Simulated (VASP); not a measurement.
# BiBH2 in VASP: notebook

The runs below take BiBH2 through relaxation of the atoms, single point, with PBE+D3(BJ).

Everything below comes from runs of VASP 6.6.1. Logs are shortened: lines on timing, memory, paths and dates and some standing lists are left out, and cuts for length are marked.

### 1 The structure

The cell holds a slab with vacuum, 4 atoms: a = 3.897 Å, b = 3.897 Å, c = 32.000 Å, α = 90.00°, β = 90.00°, γ = 120.00°.

The cell was built by a generator and needn't be a form met in nature.

### 2 Relaxation of the atoms, PBE+D3(BJ) (biaxial strain +0.070, atoms relaxed)

Contents of INCAR:

```
SYSTEM = BiBH2
ALGO = Fast ; DIPOL = 0.5 0.5 0.495
EDIFF = 1E-7 ; EDIFFG = -0.01
ENCUT = 520 ; GGA = PE
IBRION = 2 ; IDIPOL = 3
ISIF = 2 ; ISMEAR = 0
IVDW = 12 ; LASPH = .TRUE.
LCHARG = .FALSE. ; LDIPOL = .TRUE.
LREAL = .FALSE. ; LWAVE = .FALSE.
NELM = 100 ; NSW = 60
PREC = Accurate ; SIGMA = 0.02
```

Contents of KPOINTS:

```
k-points
0
G
  9 9 1
  0 0 0
```

Contents of POSCAR:

```
BiBH2
1.0
    4.1705969810      0.0000000000      0.0000000000
   -2.0852984905      3.6118429345      0.0000000000
    0.0000000000      0.0000000000     32.0000000000
B Bi H
1 1 2
Direct
    0.3333333333      0.6666666667      0.5098563335
    0.6666666667      0.3333333333      0.4893688621
    0.3333333333      0.6666666667      0.5475231939
    0.6666666667      0.3333333333      0.4332516107
```

Potentials or basis: VASP PAW PBE potentials, release 64 (B, Bi_d, H).

Run with:

```console
cat potpaw_PBE.64/B/POTCAR potpaw_PBE.64/Bi_d/POTCAR potpaw_PBE.64/H/POTCAR > POTCAR
mpirun -np 1 vasp_std > vasp.out
```

OUTCAR:

```text
SYSTEM = BiBH2
   EDIFF = 1E-7
   EDIFFG = -0.01
   ENCUT = 520
   GGA = PE
   IBRION = 2
   ISIF = 2
   ISMEAR = 0
   IVDW = 12
   LASPH = .TRUE.
   LREAL = .FALSE.
   NELM = 100
   NSW = 60
   PREC = Accurate
 IVDW          = 12

 ion  position               nearest neighbor table
   1  0.333  0.667  0.510-   3 1.21   2 2.50   2 2.50   2 2.50
   2  0.667  0.333  0.489-   4 1.80   1 2.50   1 2.50   1 2.50
   3  0.333  0.667  0.548-   1 1.21
   4  0.667  0.333  0.433-   2 1.80

  LATTYP: Found a hexagonal cell.
 ALAT       =     4.1705969810
 C/A-ratio  =     7.6727624716

  Lattice vectors:

 A1 = (   4.1705969810,   0.0000000000,   0.0000000000)
 A2 = (  -2.0852984905,   3.6118429345,   0.0000000000)
 A3 = (   0.0000000000,   0.0000000000,  32.0000000000)

Analysis of symmetry for initial positions (statically):
=====================================================================
 Subroutine PRICEL returns:
 Original cell was already a primitive cell.

 Routine SETGRP: Setting up the symmetry group for a
 hexagonal supercell.

 Subroutine GETGRP returns: Found  6 space group operations
 (whereof  6 operations were pure point group operations)
 out of a pool of 24 trial point group operations.

The static configuration has the point symmetry C_3v.

Analysis of symmetry for dynamics (positions and initial velocities):
=====================================================================
 Subroutine PRICEL returns:
 Original cell was already a primitive cell.

 Routine SETGRP: Setting up the symmetry group for a
 hexagonal supercell.

 Subroutine GETGRP returns: Found  6 space group operations
 (whereof  6 operations were pure point group operations)
 out of a pool of 24 trial point group operations.

The dynamic configuration has the point symmetry C_3v.

 Subroutine INISYM returns: Found  6 space group operations
 (whereof  6 operations are pure point group operations),
 and found     1 'primitive' translations

----------------------------------------------------------------------------------------

                                     Primitive cell

  volume of cell :     482.0333

  direct lattice vectors                    reciprocal lattice vectors
     4.170596981  0.000000000  0.000000000     0.239773827  0.138433484  0.000000000
    -2.085298491  3.611842934  0.000000000     0.000000000  0.276866967  0.000000000
     0.000000000  0.000000000 32.000000000     0.000000000  0.000000000  0.031250000

  length of vectors
     4.170596981  4.170596981 32.000000000     0.276866967  0.276866967  0.031250000

  position of ions in fractional coordinates (direct lattice)
     0.333333333  0.666666667  0.509856333
     0.666666667  0.333333333  0.489368862
     0.333333333  0.666666667  0.547523194
     0.666666667  0.333333333  0.433251611

  ion indices of the primitive-cell ions
   primitive index   ion index
                 1           1
                 2           2
                 3           3
                 4           4

----------------------------------------------------------------------------------------

 KPOINTS: k-points

Automatic generation of k-mesh.
 Grid dimensions read from file:
 generate k-points for:    9    9    1

 Generating k-lattice:

  Cartesian coordinates                     Fractional coordinates (reciprocal lattice)
     0.026641536  0.015381498  0.000000000     0.111111111 -0.000000000  0.000000000
     0.000000000  0.030762996  0.000000000     0.000000000  0.111111111  0.000000000
     0.000000000  0.000000000  0.031250000     0.000000000  0.000000000  1.000000000

  Length of vectors
     0.030762996  0.030762996  0.031250000

  Shift w.r.t. Gamma in fractional coordinates (k-lattice)
     0.000000000  0.000000000  0.000000000

 Subroutine IBZKPT returns following result:
 ===========================================

 Found     12 irreducible k-points:

 Following reciprocal coordinates:
            Coordinates               Weight
  0.000000  0.000000  0.000000      1.000000
  0.111111 -0.000000  0.000000      6.000000
  0.222222 -0.000000  0.000000      6.000000
  0.333333  0.000000  0.000000      6.000000
  0.444444 -0.000000  0.000000      6.000000
  0.111111  0.111111  0.000000      6.000000
  0.222222  0.111111  0.000000     12.000000
  0.333333  0.111111  0.000000     12.000000
  0.444444  0.111111  0.000000      6.000000
  0.222222  0.222222  0.000000      6.000000
  0.333333  0.222222  0.000000     12.000000
  0.333333  0.333333  0.000000      2.000000
   k-points           NKPTS =     12   k-points in BZ     NKDIM =     12   number of bands    NBANDS=     14
   number of dos      NEDOS =    301   number of ions     NIONS =      4
   total plane-waves  NPLWV = 245760
   dimension x,y,z NGX =    32 NGY =   32 NGZ =  240
   dimension x,y,z NGXF=    64 NGYF=   64 NGZF=  480
   ions per type =               1   1   2
   NGX,Y,Z   is equivalent  to a cutoff of  12.76, 12.76, 12.47 a.u.
   NGXF,Y,Z  is equivalent  to a cutoff of  25.51, 25.51, 24.94 a.u.
 SYSTEM =  BiBH2
   PREC   = accura    normal or accurate (medium, high low for compatibility)
   ISTART =      0    job   : 0-new  1-cont  2-samecut
   ICHARG =      2    charge: 1-file 2-atom 10-const
   ISPIN  =      1    spin polarized calculation?
   LNONCOLLINEAR =      F non collinear calculations
   LSORBIT =      F    spin-orbit coupling
   LASPH  =      T    aspherical Exc in radial PAW
   ENCUT  =  520.0 eV  38.22 Ry    6.18 a.u.   7.75  7.75 59.50*2*pi/ulx,y,z
   NELM   =    100;   NELMIN=  2; NELMDL= -5     # of ELM steps
   EDIFF  = 0.1E-06   stopping-criterion for ELM
   LREAL  =      F    real-space projection
   EDIFFG = -.1E-01   stopping-criterion for IOM
   NSW    =     60    number of steps for IOM
   IBRION =      2    ionic relax: 0-MD 1-quasi-New 2-CG
   NFREE  =      1    steps in history (QN), initial steepest desc. (CG)
   ISIF   =      2    stress and relaxation
   ISYM   =      2    0-nonsym 1-usesym 2-fastsym
   POTIM  = 0.5000    time-step for ionic-motion
   TEBEG  =    0.0;   TEEND  =   0.0 temperature during run
   PSTRESS=    0.0 pullay stress
   NELECT =      20.0000    total number of electrons
   NUPDOWN=      -1.0000    fix difference up-down
   EMIN   =  10.00;   EMAX   =-10.00  energy-range for DOS
   EFERMI =   0.00;   METHOD = LEGACY
   ISMEAR =     0;   SIGMA  =   0.02  broadening in eV -4-tet -1-fermi 0-gaus
   EFERMI_NEDOS =   21; number of points for ismear=-14 and -15
   IALGO  =     68    algorithm
   IMIX   =      4    mixing-type and parameters
     AMIX     =   0.40;   BMIX     =  1.00
     AMIX_MAG =   1.60;   BMIX_MAG =  1.00
  volume/ion in A,a.u.               =     120.51       813.23
  Fermi-wavevector in a.u.,A,eV,Ry     =   0.566751  1.071005  4.370286  0.321207
  Thomas-Fermi vector in A             =   1.605278
   LORBIT       =      0    0 simple, 1 ext, 2 COOP (PROOUT), +10 PAW based schemes
   GGA     = PE    functional components
   LHFCALC =     F    Hartree Fock is set to
   AEXX    =    0.0000 exact exchange contribution
   IVDW    =    12    specifies the selected vdW correction
   LEPSILON=     F    determine dielectric tensor
   LRPA    =     F    only Hartree local field effects (RPA)
 conjugate gradient relaxation of ions
 non-spin polarized calculation
 RMM-DIIS sequential band-by-band and
 Gauss-broadening in eV      SIGMA  =   0.02
  energy-cutoff  :      520.00
  volume of cell :      482.03
 maximum number of plane-waves:     13032
 NGX is ok and might be reduce to    32
   NGX = 15   NGY = 15   NGZ =119

 dipolmoment           0.000000      0.000000      0.000170 electrons x Angstroem

--------------------------------------- Ionic step        1  -------------------------------------------

 number of electron      19.9999999 magnetization

 Free energy of the ion-electron system (eV)
  ---------------------------------------------------
  ext. energy  EPLUGINS =         0.00000000
  ---------------------------------------------------
  free energy    TOTEN  =       -15.57380883 eV

  energy without entropy =      -15.57380883  energy(sigma->0) =      -15.57380883

------------------------ aborting loop because EDIFF is reached ----------------------------------------

 Edisp (eV)   -0.32254

 E8    (eV) :    -0.1416

  FORCE on cell =-STRESS in cart. coord.  units (eV):
  Direction    XX          YY          ZZ          XY          YZ          ZX
  --------------------------------------------------------------------------------------
  -------------------------------------------------------------------------------------
  Total      -3.33736    -3.33736    -0.30145    -0.00000     0.00000    -0.00000
  in kB     -11.09270   -11.09270    -1.00195    -0.00000     0.00000    -0.00000
  external pressure =       -7.73 kB  Pullay stress =        0.00 kB
[... 233 lines left out ...]
  energy  without entropy=      -15.9080420091  energy(sigma->0) =      -15.90804201

--------------------------------------- Ionic step        7  -------------------------------------------

 number of electron      19.9999996 magnetization

 dipolmoment           0.000000      0.000000     -0.021932 electrons x Angstroem

 Free energy of the ion-electron system (eV)
  ---------------------------------------------------
  ext. energy  EPLUGINS =         0.00000000
  ---------------------------------------------------
  free energy    TOTEN  =       -15.58491838 eV

  energy without entropy =      -15.58491838  energy(sigma->0) =      -15.58491838

 E-fermi :  -3.8955     XC(G=0):  -1.4885

 val. band max:       -4.0353546527   @ k =   0.0000   0.0000   0.0000
 cond. band min:      -3.4944674826   @ k =   0.0000   0.0000   0.0000
 fundamental gap:      0.5408871701
 Fermi energy:        -3.8954575367

 k-point     1 :       0.0000    0.0000    0.0000
  band No.  band energies     occupation
      1     -26.1230      2.00000
      2     -26.0414      2.00000
      3     -26.0414      2.00000
      4     -26.0138      2.00000
      5     -26.0138      2.00000
      6     -15.5638      2.00000
      7      -9.9017      2.00000
      8      -6.1378      2.00000
      9      -4.0354      2.00000
     10      -4.0354      2.00000
     11      -3.4945      0.00000
     12       0.1172      0.00000
     13       0.2401      0.00000
     14       0.2401      0.00000
[... 172 lines left out ...]
  band No.  band energies     occupation
      1     -26.1039      2.00000
      2     -26.0428      2.00000
      3     -26.0357      2.00000
      4     -26.0106      2.00000
      5     -26.0037      2.00000
      6     -14.2220      2.00000
      7     -10.9938      2.00000
      8      -6.9597      2.00000
      9      -6.8809      2.00000
     10      -6.5365      2.00000
     11      -0.2725      0.00000
     12       0.8492      0.00000
     13       1.1413      0.00000
     14       1.6961      0.00000

------------------------ aborting loop because EDIFF is reached ----------------------------------------

 vacuum level on the upper side and lower side of the slab       (xc-potential included)        -0.202         0.057

 Edisp (eV)   -0.32315

 E8    (eV) :    -0.1418

  FORCE on cell =-STRESS in cart. coord.  units (eV):
  Direction    XX          YY          ZZ          XY          YZ          ZX
  --------------------------------------------------------------------------------------
  -------------------------------------------------------------------------------------
  Total      -3.20058    -3.20058    -0.05387     0.00000    -0.00000     0.00000
  in kB     -10.63804   -10.63804    -0.17907     0.00000    -0.00000     0.00000
  external pressure =       -7.15 kB  Pullay stress =        0.00 kB
[... 19 lines left out ...]
  FREE ENERGIE OF THE ION-ELECTRON SYSTEM (eV)
  ---------------------------------------------------
  free  energy   TOTEN  =       -15.9080716644 eV

  energy  without entropy=      -15.9080716644  energy(sigma->0) =      -15.90807166

 reached required accuracy - stopping structural energy minimisation

 vacuum level on the upper side and lower side of the slab         0.821         1.084
```

Wall time 7.7 min (1 thread of AMD EPYC 9R45 (Zen 5), shared host); peak memory 0.62 GiB.

What came out:

```yaml
Free_energy: -15.9081 eV
Energy_gained_by_relaxing: 2.9 meV/atom
Ionic_steps: 7
Largest_force_after_relaxing: 0.007 eV/Å
Band_gap_on_the_k_mesh: 0.54 eV, direct
Dispersion_energy_per_atom: -0.081 eV
```

Forces on the atoms (eV/Å):
```
B    0.000  0.000  0.005
Bi   0.000  0.000 -0.007
H    0.000  0.000 -0.001
H    0.000  0.000  0.003
```

The path:
```csv
step,energy change (eV),largest force (eV/Å),pressure (GPa)
1,0.0000,0.3742,-0.77
2,-0.0050,0.3399,-0.83
3,-0.0053,0.2766,-0.82
4,-0.0088,0.1801,-0.78
5,-0.0095,0.1966,-0.76
6,-0.0117,0.0254,-0.72
7,-0.0117,0.0067,-0.72
```

Final structure:
```
CELL_PARAMETERS angstrom
4.17060 0.00000 0.00000
-2.08530 3.61184 0.00000
0.00000 0.00000 32.00000
ATOMIC_POSITIONS crystal
B 0.33333 0.66667 0.50886
Bi 0.66667 0.33333 0.49035
H 0.33333 0.66667 0.54658
H 0.66667 0.33333 0.43420
```

Caveat: spin-orbit coupling is left out, which as a rule narrows the gap of such compounds by several tenths of an eV.

(Continued in part 2 of 2.)
